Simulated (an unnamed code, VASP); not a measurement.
# Al5Ga9N14 (GaN/AlN (0001) stack, 9 and 5 bilayers, on GaN) in two plane-wave programs

One calculation is typed for both programs; each brings its own data sets. How far apart do they land? Of the first pair: The structure shown is the start of the unnamed-code relaxation below; VASP solves that cell, so the two are compared at the walk's first step.

Method: plane waves, with VASP 6.6.1 beside it; PBE, in the unnamed code.

### Step 1. The structure

The cell holds 112 atoms: 36 Ga, 56 N and 20 Al. Its edges and angles: a = 6.440 Å, b = 6.440 Å, c = 36.080 Å, α = 90.0°, β = 90.0°, γ = 120.0°. It derives from GaN (wurtzite GaN). Wurtzite (0001) bilayers, 2 x 2 surface cells at the lattice constant of GaN (3.22 A): 9 of GaN and 5 of AlN, periodic; (so at first; earlier steps may have moved the atoms), displaced by a Gaussian of 0.015 A. Lattice constants are starting values near those of PBE. The structure's axis is c.

### Step 2. The unnamed code: relaxation, PBE

The unnamed code runs on its default PAW (the set named soft_2) files.

The two programs are compared at the cell with which this relaxation starts, whose forces are those of its first step.

Contents of input.yaml:

```yaml
crystal:
  lattice:
    - [6.44, 0.0, 0.0]
    - [-3.22, 5.5772, 0.0]
    - [0.0, 0.0, 36.08]
  atoms:
    - { symbol: Ga, position: [0.16725, 0.33244, 0.01875] }
    - { symbol: "N", position: [0.16623, 0.33363, 0.07327] }
    - { symbol: Ga, position: [0.99709, 0.99841, 0.09043] }
    - { symbol: "N", position: [0.99763, 0.99679, 0.14515] }
    - { symbol: Ga, position: [0.16664, 0.33496, 0.16228] }
    - { symbol: "N", position: [0.16658, 0.33643, 0.21862] }
    - { symbol: Ga, position: [0.99735, 0.00173, 0.23518] }
    - { symbol: "N", position: [0.99683, 0.99766, 0.29029] }
    - { symbol: Ga, position: [0.16995, 0.33525, 0.30823] }
    - { symbol: "N", position: [0.16582, 0.33334, 0.36304] }
    - { symbol: Ga, position: [0.001, 0.9983, 0.38082] }
    - { symbol: "N", position: [0.99969, 0.99986, 0.4358] }
    - { symbol: Ga, position: [0.16892, 0.33692, 0.4534] }
    - { symbol: "N", position: [0.16989, 0.33251, 0.50812] }
    - { symbol: Ga, position: [0.00071, 0.00096, 0.52617] }
    - { symbol: "N", position: [0.00454, 0.00306, 0.58114] }
    - { symbol: Ga, position: [0.16575, 0.33306, 0.59926] }
    - { symbol: "N", position: [0.16542, 0.32981, 0.65326] }
    - { symbol: Al, position: [0.0002, 0.0031, 0.66958] }
    - { symbol: "N", position: [0.00615, 0.00177, 0.72289] }
    - { symbol: Al, position: [0.16696, 0.33595, 0.73881] }
    - { symbol: "N", position: [0.16551, 0.33486, 0.79213] }
    - { symbol: Al, position: [0.00267, 0.9998, 0.80702] }
    - { symbol: "N", position: [0.99931, 0.99495, 0.86206] }
    - { symbol: Al, position: [0.17033, 0.33218, 0.87701] }
    - { symbol: "N", position: [0.16459, 0.33568, 0.93063] }
    - { symbol: Al, position: [0.99828, 0.99935, 0.94765] }
    - { symbol: "N", position: [0.00181, 0.00201, 0.00032] }
    - { symbol: Ga, position: [0.17047, 0.83619, 0.01744] }
    - { symbol: "N", position: [0.16514, 0.83129, 0.07232] }
    - { symbol: Ga, position: [0.00198, 0.49865, 0.09032] }
    - { symbol: "N", position: [0.99759, 0.4984, 0.14556] }
    - { symbol: Ga, position: [0.16498, 0.83204, 0.16318] }
    - { symbol: "N", position: [0.1689, 0.83546, 0.21792] }
    - { symbol: Ga, position: [0.99676, 0.5017, 0.23579] }
    - { symbol: "N", position: [0.00123, 0.49772, 0.29151] }
    - { symbol: Ga, position: [0.16477, 0.83529, 0.30822] }
    - { symbol: "N", position: [0.16663, 0.83553, 0.36297] }
    - { symbol: Ga, position: [0.99299, 0.49686, 0.38101] }
    - { symbol: "N", position: [0.00322, 0.49602, 0.43569] }
    - { symbol: Ga, position: [0.17086, 0.83497, 0.45328] }
    - { symbol: "N", position: [0.16096, 0.82854, 0.508] }
    - { symbol: Ga, position: [0.99612, 0.49395, 0.52535] }
    - { symbol: "N", position: [0.00016, 0.4989, 0.58062] }
    - { symbol: Ga, position: [0.16462, 0.83115, 0.59906] }
    - { symbol: "N", position: [0.17327, 0.83891, 0.65384] }
    - { symbol: Al, position: [0.00371, 0.50394, 0.67035] }
    - { symbol: "N", position: [0.00504, 0.50326, 0.72257] }
    - { symbol: Al, position: [0.16412, 0.83569, 0.73887] }
    - { symbol: "N", position: [0.16534, 0.83094, 0.79159] }
    - { symbol: Al, position: [0.00389, 0.50125, 0.80776] }
    - { symbol: "N", position: [0.00132, 0.50082, 0.86164] }
    - { symbol: Al, position: [0.17182, 0.83324, 0.87696] }
    - { symbol: "N", position: [0.16588, 0.83159, 0.93094] }
    - { symbol: Al, position: [0.00096, 0.50093, 0.94655] }
    - { symbol: "N", position: [0.00028, 0.49863, 0.00022] }
    - { symbol: Ga, position: [0.66446, 0.33033, 0.01795] }
    - { symbol: "N", position: [0.66696, 0.33722, 0.0728] }
    - { symbol: Ga, position: [0.50123, 0.00027, 0.09033] }
    - { symbol: "N", position: [0.49608, 0.00329, 0.14489] }
    - { symbol: Ga, position: [0.66804, 0.33162, 0.16291] }
    - { symbol: "N", position: [0.66475, 0.33054, 0.21778] }
    - { symbol: Ga, position: [0.50055, 0.99889, 0.23506] }
    - { symbol: "N", position: [0.499, 0.00067, 0.29094] }
    - { symbol: Ga, position: [0.669, 0.33411, 0.30779] }
    - { symbol: "N", position: [0.66881, 0.3334, 0.36298] }
    - { symbol: Ga, position: [0.50295, 0.00166, 0.38103] }
    - { symbol: "N", position: [0.4965, 0.99836, 0.43499] }
    - { symbol: Ga, position: [0.66716, 0.33341, 0.45382] }
    - { symbol: "N", position: [0.66667, 0.33234, 0.50919] }
    - { symbol: Ga, position: [0.4958, 0.99641, 0.5258] }
    - { symbol: "N", position: [0.50075, 0.99906, 0.58075] }
    - { symbol: Ga, position: [0.66604, 0.33729, 0.59841] }
    - { symbol: "N", position: [0.66398, 0.333, 0.65321] }
    - { symbol: Al, position: [0.50125, 0.00359, 0.66944] }
    - { symbol: "N", position: [0.49939, 0.99901, 0.72276] }
    - { symbol: Al, position: [0.66929, 0.33476, 0.73877] }
    - { symbol: "N", position: [0.66432, 0.33297, 0.79247] }
    - { symbol: Al, position: [0.49979, 0.99966, 0.80745] }
    - { symbol: "N", position: [0.50031, 0.99599, 0.86089] }
    - { symbol: Al, position: [0.66584, 0.33343, 0.87751] }
    - { symbol: "N", position: [0.66447, 0.33249, 0.93046] }
    - { symbol: Al, position: [0.49544, 0.99931, 0.9465] }
    - { symbol: "N", position: [0.50078, 0.99961, 0.0004] }
    - { symbol: Ga, position: [0.6695, 0.83575, 0.01824] }
    - { symbol: "N", position: [0.66806, 0.83289, 0.07318] }
    - { symbol: Ga, position: [0.49779, 0.4999, 0.09071] }
    - { symbol: "N", position: [0.50029, 0.50192, 0.1449] }
    - { symbol: Ga, position: [0.66614, 0.8348, 0.16327] }
    - { symbol: "N", position: [0.66936, 0.83314, 0.21797] }
    - { symbol: Ga, position: [0.50209, 0.50126, 0.23505] }
    - { symbol: "N", position: [0.50061, 0.50388, 0.28995] }
    - { symbol: Ga, position: [0.66756, 0.83219, 0.30862] }
    - { symbol: "N", position: [0.66492, 0.83346, 0.36224] }
    - { symbol: Ga, position: [0.50135, 0.50289, 0.3802] }
    - { symbol: "N", position: [0.5018, 0.49808, 0.43568] }
    - { symbol: Ga, position: [0.66165, 0.83623, 0.45307] }
    - { symbol: "N", position: [0.66369, 0.8299, 0.5079] }
    - { symbol: Ga, position: [0.50198, 0.49863, 0.52643] }
    - { symbol: "N", position: [0.50005, 0.50093, 0.58072] }
    - { symbol: Ga, position: [0.67114, 0.8403, 0.59894] }
    - { symbol: "N", position: [0.6672, 0.83205, 0.65397] }
    - { symbol: Al, position: [0.50088, 0.49542, 0.66905] }
    - { symbol: "N", position: [0.50547, 0.50115, 0.72289] }
    - { symbol: Al, position: [0.66945, 0.83628, 0.73925] }
    - { symbol: "N", position: [0.66892, 0.83888, 0.79213] }
    - { symbol: Al, position: [0.49721, 0.4985, 0.80815] }
    - { symbol: "N", position: [0.49886, 0.49949, 0.86155] }
    - { symbol: Al, position: [0.65797, 0.83124, 0.87789] }
    - { symbol: "N", position: [0.66706, 0.8315, 0.93045] }
    - { symbol: Al, position: [0.50232, 0.49933, 0.94656] }
    - { symbol: "N", position: [0.50382, 0.49901, 0.00028] }
kpoints:
  mp_grid: { grid: [3, 3, 1] }
hamiltonian:
  xc: pbe
scf:
  occupations: { method: fermi_dirac, width: 0.025 }
output:
  forces: true
relax:
  f_tol: 0.04
  max_steps: 150
  cell: { fix: [a, b, alpha, beta, gamma] }
```

Started as:

```
dft run input.yaml --threads 4 --pin off --max-ram 15872MiB --backend cpu --events-out ev --progress --plain --runs-dir out
```

Numbers of over 12 decimals in the logs are rounded to 6 here.

The program printed:

```text
Engine: dft, aarch64-unknown-linux-gnu
Pseudopotentials: kind: paw
Pseudopotential: Ga, paw, valence charge 13, recommended cutoff 420 eV (normal), Ga.paw
Pseudopotential: N, paw, valence charge 5, recommended cutoff 420 eV (normal), N.paw
Pseudopotential: Al, paw, valence charge 3, recommended cutoff 420 eV (normal), Al.paw
Functional definition: PBE
  parameter kappa = 0.804
  parameter beta = 0.066725
  exchange = pbe_x(kappa = kappa, mu = beta*pi^2/3)
  correlation = pbe_c(beta = beta)
Crystal: 112 atoms, lattice volume = 1295.891 Å³
Basis set: ecut = 420 eV, 25345 PW (Γ), exchange–correlation on 90×90×486 points (8 copies of the dense FFT grid, shifted against one another)
Bands: 516, of which v1, the nominal top of the filled ones, is band 404 counted from 1 (403 counted from 0)
Symmetry: 1 space group operations
Space group: P1 (ITA 1), of the structure as read, at distance tolerance 1.1e-4 Å
k-points: 5 of 9 (time reversal used)
Non-local potential: Ga, projectors of the file, l = 0: 2, l = 1: 2, l = 2: 3, l = 3: 1
Non-local potential: N, projectors of the file, l = 0: 2, l = 1: 2, l = 2: 1
Non-local potential: Al, projectors of the file, l = 0: 2, l = 1: 2, l = 2: 1
PAW form: soft (Blöchl's): semilocal exchange-correlation on the pseudo side does not see the compensation charge
PAW one-centre angular grid: Ga, 590 points (default); XC on 64 Gauss nodes
PAW one-centre angular grid: N, 110 points (default); XC on 64 Gauss nodes
PAW one-centre angular grid: Al, 110 points (default); XC on 64 Gauss nodes
Initial density: superposition of atomic densities (neutral atoms: chi_scale 0, normalization atom), corrected by the library's trained network
Initial wavefunctions: pseudopotential atomic-orbital guess
Functional: x = pbe(κ = 0.804, μ = 0.219515), c = pbe(β = 0.066725)
SCF iter   1: F=—  HF=-168528.333448 eV  |F-HF|=—  |Δ(HF+E_count)|=         —  Δρ=1.04e-3  dr2=7.11e-2  ethr=1.77e-3  ⟨swp⟩=6.0  Hψ=10349  notcnv=0  defer=120
preconditioner: auto → Resta (q_TF=auto, 2.522 Å⁻¹)  ε∞=4.5  [insulator: Δε(μ)=1.789 eV  Ē_g=15.695 eV  σ=0.025 eV  W_gap=1.00  n_scr=370 (ndim 8)  ℏωp=29.3 eV  f_vac=0.000  D(μ)=0.00/eV (n_scr^D=0)  ε∞_Penn≈4.5]
SCF iter   2: F=—  HF=-168528.336093 eV  |F-HF|=—  |Δ(HF+E_count)|=   2.65e-3  Δρ=6.53e-4  dr2=5.32e-2  ethr=8.80e-6  ⟨swp⟩=2.0  Hψ=3623  notcnv=0  defer=445
SCF iter   3: F=—  HF=-168528.332748 eV  |F-HF|=—  |Δ(HF+E_count)|=   3.35e-3  Δρ=3.71e-4  dr2=1.60e-2  ethr=6.58e-6  ⟨swp⟩=2.2  Hψ=2893  notcnv=0  defer=445
SCF iter   4: F=—  HF=-168528.329660 eV  |F-HF|=—  |Δ(HF+E_count)|=   3.09e-3  Δρ=2.39e-4  dr2=5.72e-3  ethr=1.98e-6  ⟨swp⟩=2.0  Hψ=3969  notcnv=0  defer=445
SCF iter   5: F=—  HF=-168528.329060 eV  |F-HF|=—  |Δ(HF+E_count)|=   6.00e-4  Δρ=1.19e-4  dr2=1.40e-3  ethr=7.08e-7  ⟨swp⟩=2.8  Hψ=4048  notcnv=0  defer=445
SCF iter   6: F=—  HF=-168528.328842 eV  |F-HF|=—  |Δ(HF+E_count)|=   2.18e-4  Δρ=4.72e-5  dr2=1.94e-4  ethr=1.74e-7  ⟨swp⟩=1.8  Hψ=2674  notcnv=0  defer=453
SCF iter   7: F=—  HF=-168528.328830 eV  |F-HF|=—  |Δ(HF+E_count)|=   1.17e-5  Δρ=2.12e-5  dr2=1.22e-5  ethr=2.40e-8  ⟨swp⟩=2.0  Hψ=2889  notcnv=0  defer=453
SCF iter   8: F=—  HF=-168528.328327 eV  |F-HF|=—  |Δ(HF+E_count)|=   5.03e-4  Δρ=1.24e-5  dr2=3.00e-6  ethr=1.51e-9  ⟨swp⟩=2.0  Hψ=4563  notcnv=0  defer=527
SCF iter   9: F=—  HF=-168528.328326 eV  |F-HF|=—  |Δ(HF+E_count)|=   7.77e-7  Δρ=5.16e-6  dr2=1.20e-6  ethr=3.71e-10  ⟨swp⟩=2.0  Hψ=4085  notcnv=0  defer=527
SCF iter  10: F=—  HF=-168528.328326 eV  |F-HF|=—  |Δ(HF+E_count)|=   1.23e-7  Δρ=1.84e-6  dr2=4.95e-7  ethr=1.49e-10  ⟨swp⟩=2.0  Hψ=3990  notcnv=0  defer=527
SCF iter  11: F=—  HF=-168528.328326 eV  |F-HF|=—  |Δ(HF+E_count)|=   5.67e-8  Δρ=9.46e-7  dr2=2.09e-7  ethr=6.12e-11  ⟨swp⟩=2.0  Hψ=2341  notcnv=0  defer=527
SCF iter  12: F=-168528.328326 eV  HF=-168528.328326 eV  |F-HF|=4.39e-8  |Δ(HF+E_count)|=   2.86e-8  Δρ=6.67e-7  dr2=4.18e-8  ethr=1.24e-11  ⟨swp⟩=3.0  Hψ=6633  notcnv=0
SCF 1 converged in 12 iterations: F = -168528.328326 eV  dr2 = 4.18e-8
  greatest PAW one-centre occupation: 0.995 electrons in one spin orbital (limit 2), on the Ga atom at site 56 (counted from 0), in its partial waves of l = 2
relax step   1: F+E_penalty+E_count = -168528.32832558 eV  Δ(F+E_penalty+E_count) = +0.000e0 eV  max|allowed force component| = 1.137e0 eV/Å  Δτ_max = 0.0000 Å  P = -3.145 GPa  Ω = 1295.891 Å³  fix = [a, b, alpha, beta, gamma]  reactions: a -4.119, b -4.381 GPa; alpha +0.101, beta -0.025, gamma +2.733 GPa/rad  (12 SCF iters, dr2 threshold 1.00e-7 eV, accepted)
Crystal: 112 atoms, lattice volume = 1293.236 Å³
Basis set: ecut = 420 eV, 25321 PW (Γ), exchange–correlation on 90×90×486 points (8 copies of the dense FFT grid, shifted against one another)
Initial density: handed on by an earlier stage of this run
Initial wavefunctions: those handed on with the density
[...]
- { symbol: Ga, position: [1.000148, 0.00011915, 0.235314] }
    - { symbol: N, position: [1.000154, 1.000126, 0.290455] }
    - { symbol: Ga, position: [0.166819, 0.333462, 0.308132] }
    - { symbol: N, position: [0.166815, 0.333461, 0.363275] }
    - { symbol: Ga, position: [0.000144205, 1.000132, 0.380952] }
    - { symbol: N, position: [1.000140, 1.000128, 0.436096] }
    - { symbol: Ga, position: [0.166816, 0.333464, 0.453772] }
    - { symbol: N, position: [0.166823, 0.333449, 0.508921] }
    - { symbol: Ga, position: [0.00014939, 0.000114623, 0.526588] }
    - { symbol: N, position: [0.000160553, 0.00010876, 0.581739] }
    - { symbol: Ga, position: [0.166836, 0.333449, 0.599498] }
    - { symbol: N, position: [0.166853, 0.333460, 0.654789] }
    - { symbol: Al, position: [0.000202439, 0.000130815, 0.670370] }
    - { symbol: N, position: [0.000204582, 0.000114328, 0.723456] }
    - { symbol: Al, position: [0.166863, 0.333434, 0.739291] }
    - { symbol: N, position: [0.166867, 0.333433, 0.792314] }
    - { symbol: Al, position: [0.000196651, 1.000092, 0.808115] }
    - { symbol: N, position: [1.000186, 1.000079, 0.861139] }
    - { symbol: Al, position: [0.166871, 0.333424, 0.876951] }
    - { symbol: N, position: [0.166874, 0.333405, 0.929989] }
    - { symbol: Al, position: [1.000200, 1.000073, 0.945776] }
    - { symbol: N, position: [0.00020328, 7.22915981505564e-5, -0.00109245] }
    - { symbol: Ga, position: [0.166863, 0.833399, 0.016884] }
    - { symbol: N, position: [0.166846, 0.833408, 0.072003] }
    - { symbol: Ga, position: [0.00017551, 0.500074, 0.089672] }
    - { symbol: N, position: [1.000164, 0.500094, 0.144813] }
    - { symbol: Ga, position: [0.166826, 0.833428, 0.162494] }
    - { symbol: N, position: [0.166814, 0.833449, 0.217636] }
    - { symbol: Ga, position: [1.000150, 0.500118, 0.235312] }
    - { symbol: N, position: [0.000151059, 0.500125, 0.290455] }
    - { symbol: Ga, position: [0.166818, 0.833457, 0.308132] }
    - { symbol: N, position: [0.166812, 0.833465, 0.363275] }
    - { symbol: Ga, position: [1.000154, 0.500135, 0.380951] }
    - { symbol: N, position: [0.000142228, 0.500122, 0.436096] }
    - { symbol: Ga, position: [0.166806, 0.833459, 0.453771] }
    - { symbol: N, position: [0.166815, 0.833443, 0.508920] }
    - { symbol: Ga, position: [1.000154, 0.500113, 0.526588] }
    - { symbol: N, position: [0.000157324, 0.500106, 0.581739] }
    - { symbol: Ga, position: [0.166829, 0.833442, 0.599498] }
    - { symbol: N, position: [0.166849, 0.833453, 0.654793] }
    - { symbol: Al, position: [0.000193115, 0.500130, 0.670373] }
    - { symbol: N, position: [0.000211108, 0.500105, 0.723458] }
    - { symbol: Al, position: [0.166866, 0.833438, 0.739289] }
    - { symbol: N, position: [0.166864, 0.833433, 0.792314] }
    - { symbol: Al, position: [0.000201556, 0.500096, 0.808115] }
    - { symbol: N, position: [0.000197124, 0.500087, 0.861139] }
    - { symbol: Al, position: [0.166867, 0.833423, 0.876953] }
    - { symbol: N, position: [0.166873, 0.833411, 0.929990] }
    - { symbol: Al, position: [0.000208079, 0.500077, 0.945775] }
[...]
- { symbol: Ga, position: [0.666873, 0.333404, 0.016886] }
[...]
- { symbol: Ga, position: [0.500180, 6.929861701291994e-5, 0.089673] }
[...]
- { symbol: Ga, position: [0.666825, 0.333431, 0.162492] }
[...]
- { symbol: Ga, position: [0.500148, 1.000118, 0.235313] }
[...]
- { symbol: Ga, position: [0.666818, 0.333466, 0.308132] }
[...]
- { symbol: Ga, position: [0.500149, 0.000140055, 0.380951] }
[...]
- { symbol: Ga, position: [0.666811, 0.333456, 0.453772] }
[...]
- { symbol: Ga, position: [0.500147, 1.000115, 0.526588] }
[...]
- { symbol: Ga, position: [0.666833, 0.333438, 0.599499] }
[...]
- { symbol: Al, position: [0.500179, 0.000119703, 0.670371] }
[...]
- { symbol: Al, position: [0.666865, 0.333424, 0.739285] }
[...]
- { symbol: Al, position: [0.500207, 1.000093, 0.808115] }
[...]
- { symbol: Al, position: [0.666864, 0.333423, 0.876951] }
[...]
- { symbol: Al, position: [0.500202, 1.000077, 0.945777] }
[...]
- { symbol: Ga, position: [0.666872, 0.833411, 0.016883] }
[...]
- { symbol: Ga, position: [0.500178, 0.500078, 0.089671] }
[...]
- { symbol: Ga, position: [0.666825, 0.833431, 0.162495] }
[...]
- { symbol: Ga, position: [0.500155, 0.500120, 0.235313] }
[...]
- { symbol: Ga, position: [0.666826, 0.833468, 0.308133] }
[...]
- { symbol: Ga, position: [0.500151, 0.500134, 0.380951] }
[...]
- { symbol: Ga, position: [0.666807, 0.833463, 0.453771] }
    - { symbol: N, position: [0.666815, 0.833448, 0.508920] }
    - { symbol: Ga, position: [0.500155, 0.500116, 0.526589] }
    - { symbol: N, position: [0.500171, 0.500117, 0.581741] }
    - { symbol: Ga, position: [0.666834, 0.833449, 0.599500] }
    - { symbol: N, position: [0.666849, 0.833453, 0.654796] }
    - { symbol: Al, position: [0.500186, 0.500123, 0.670370] }
    - { symbol: N, position: [0.500201, 0.500101, 0.723456] }
    - { symbol: Al, position: [0.666870, 0.833437, 0.739284] }
    - { symbol: N, position: [0.666871, 0.833440, 0.792312] }
    - { symbol: Al, position: [0.500212, 0.500105, 0.808113] }
    - { symbol: N, position: [0.500201, 0.500086, 0.861135] }
    - { symbol: Al, position: [0.666856, 0.833414, 0.876953] }
    - { symbol: N, position: [0.666868, 0.833407, 0.929989] }
    - { symbol: Al, position: [0.500203, 0.500075, 0.945777] }
    - { symbol: N, position: [0.500202, 0.500070, -0.0010921] }
```

Run time: 29 min. Hardware: 4 threads of Arm Neoverse V1, shared host; peak memory 8.8 GiB.

The column dr2 measures how far the density is from self-consistency, as an energy; F and HF (Harris–Foulkes) agree once it is small.

(Part 1 of 2 ends here.)

[Lines on the potential files, build, host, timing and source positions are cut from VASP's logs without a mark.]

[Logs are printed without paths, hosts, clocks, repeated set-up lines and the standing remarks that a program may print on its own settings, such as how far it seeks lower states.]

[Hosts, paths, dates, database ids (printed as entryN), source tags and the programs' standing remarks are cut or masked in the printed files.]

[VASP runs that did not converge can be left out without a line of their own.]
